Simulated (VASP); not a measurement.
VASP ran on this input.

File POSCAR:
```
Er
1
    1.7800000000    -3.0830500000     0.0000000000
    1.7800000000     3.0830500000     0.0000000000
    0.0000000000     0.0000000000     5.5900000000
Er
2
Direct
  0.3333330000   0.6666670000   0.2500000000
  0.6666670000   0.3333330000   0.7500000000
```

**KPOINTS**
```
Automatic mesh
0
Monkhorst-Pack
9 8 2
0 0 0
```

INCAR:
```
SYSTEM = Er
PREC = Accurate
ENCUT = 400
EDIFF = 1E-6
NELM = 100
ALGO = Normal
LREAL = .FALSE.
LASPH = .TRUE.
ISMEAR = 1
SIGMA = 0.1
GGA = PE
LMAXMIX = 6
LWAVE = .FALSE.
LCHARG = .FALSE.
ISIF = 2
```

POTCAR, in this order: Er_3 (PBE.64 set). Program: vasp_std.

What VASP printed:

### standard output
```
 POSCAR found type information on POSCAR Er
 POSCAR found :  1 types and       2 ions
 Reading from existing POTCAR
 Reading from existing POTCAR
 LDA part: xc-table for (Slater+PW92), standard interpolation

 -----------------------------------------------------------------------------
|                                                                             |
|           W    W    AA    RRRRR   N    N  II  N    N   GGGG   !!!           |
|           W    W   A  A   R    R  NN   N  II  NN   N  G    G  !!!           |
|           W    W  A    A  R    R  N N  N  II  N N  N  G       !!!           |
|           W WW W  AAAAAA  RRRRR   N  N N  II  N  N N  G  GGG   !            |
|           WW  WW  A    A  R   R   N   NN  II  N   NN  G    G                |
|           W    W  A    A  R    R  N    N  II  N    N   GGGG   !!!           |
|                                                                             |
|     Your reciprocal lattice and k-lattice belong to different lattice       |
|     classes:                                                                |
|                                                                             |
|        The reciprocal lattice is hexagonal,                                 |
|        whereas your k-lattice is simple monoclinic.                         |
|                                                                             |
|     Results are often still useful ...                                      |
|                                                                             |
 -----------------------------------------------------------------------------

 POSCAR, INCAR and KPOINTS ok, starting setup
 WAVECAR not read
 entering main loop
       N       E                     dE             d eps       ncg     rms          rms(c)
DAV:   1     0.398505688995E+02    0.39851E+02   -0.77059E+03  1605   0.117E+03
DAV:   2    -0.684956326094E+01   -0.46700E+02   -0.45521E+02  1574   0.493E+02
DAV:   3    -0.891111494253E+01   -0.20616E+01   -0.19731E+01  1723   0.556E+01
DAV:   4    -0.898672473529E+01   -0.75610E-01   -0.70620E-01  1702   0.936E+00
DAV:   5    -0.899166162763E+01   -0.49369E-02   -0.49274E-02  1584   0.167E+00    0.240E+01
DAV:   6    -0.898716522018E+01    0.44964E-02   -0.30113E-02  1574   0.334E+00    0.143E+01
DAV:   7    -0.899649847282E+01   -0.93333E-02   -0.53055E-02  1524   0.438E+00    0.370E-01
DAV:   8    -0.899625525767E+01    0.24322E-03   -0.34921E-03  1571   0.841E-01    0.880E-02
DAV:   9    -0.899626342440E+01   -0.81667E-05   -0.18435E-04  1619   0.184E-01    0.302E-02
DAV:  10    -0.899625735465E+01    0.60698E-05   -0.23848E-05  1584   0.638E-02    0.376E-02
DAV:  11    -0.899625819900E+01   -0.84436E-06   -0.12954E-06  1006   0.172E-02
   1 F= -.89962582E+01 E0= -.89965630E+01  d E =0.914280E-03
```

File OUTCAR:
```
------------------------ aborting loop because EDIFF is reached ----------------------------------------
  FORCE on cell =-STRESS in cart. coord.  units (eV):
  Direction    XX          YY          ZZ          XY          YZ          ZX
  --------------------------------------------------------------------------------------
  Total       -0.1130196     -0.1130196      0.3316581     -0.0000000      0.0000000      0.0000000
  in kB       -2.9513591     -2.9513583      8.6608169     -0.0000000      0.0000000      0.0000000
  external PRESSURE =       0.9193665 kB  Pullay stress =       0.0000000 kB
  volume of cell :       61.35
      direct lattice vectors                 reciprocal lattice vectors
     1.780000000 -3.083050000  0.000000000     0.280898876 -0.162177065  0.000000000
     1.780000000  3.083050000  0.000000000     0.280898876  0.162177065  0.000000000
     0.000000000  0.000000000  5.590000000     0.000000000  0.000000000  0.178890877
 POSITION                                       TOTAL-FORCE (eV/Angst)
 -----------------------------------------------------------------------------------
      1.78000      1.02769      1.39750        -0.000000      0.000000      0.000000
      1.78000     -1.02769      4.19250         0.000000     -0.000000      0.000000
 -----------------------------------------------------------------------------------
    total drift:                               -0.000002      0.000087      0.000002
  FREE ENERGIE OF THE ION-ELECTRON SYSTEM (eV)
  ---------------------------------------------------
  free  energy   TOTEN  =        -8.9962581990 eV

  energy  without entropy=       -8.9971724787  energy(sigma->0) =       -8.99656296
```
(Selected blocks of OUTCAR.)

Q: This is meant as a static run at fixed ions and cell. Read input and log: which fault does it have?
(A) LSORBIT needs the non-collinear program vasp_ncl
(B) the mesh has unequal divisions along equivalent axes and breaks the lattice's symmetry
(C) LEPSILON was set for a metal
(D) NSW = 0, so the ions never move

A: B, the mesh has unequal divisions along equivalent axes and breaks the lattice's symmetry. The run ends without an error. Against the sound run, the energy per atom (σ→0) decreases by 0.003 eV/atom; the pressure drops by 0.17 GPa. These shifts don't come from the unequal divisions alone: the faulty mesh also has only 2 divisions along c, against 5 in the sound run, and misses Γ.

To mend it, correct KPOINTS.
**KPOINTS**
```
Automatic mesh
0
Gamma
9 9 5
0 0 0
```
The mended run (PBE GGA, plane waves, VASP's PBE PAW potentials (set 64)) converges, and its OSZICAR ends with
```
   1 F= -.89905563E+01 E0= -.89908789E+01  d E =0.967783E-03
```

The crystal is metallic Er in the hcp structure. The cell was not relaxed at this level. The 4f electrons are frozen in the core of the lanthanide potential, so the 4f levels and their magnetism are missing.
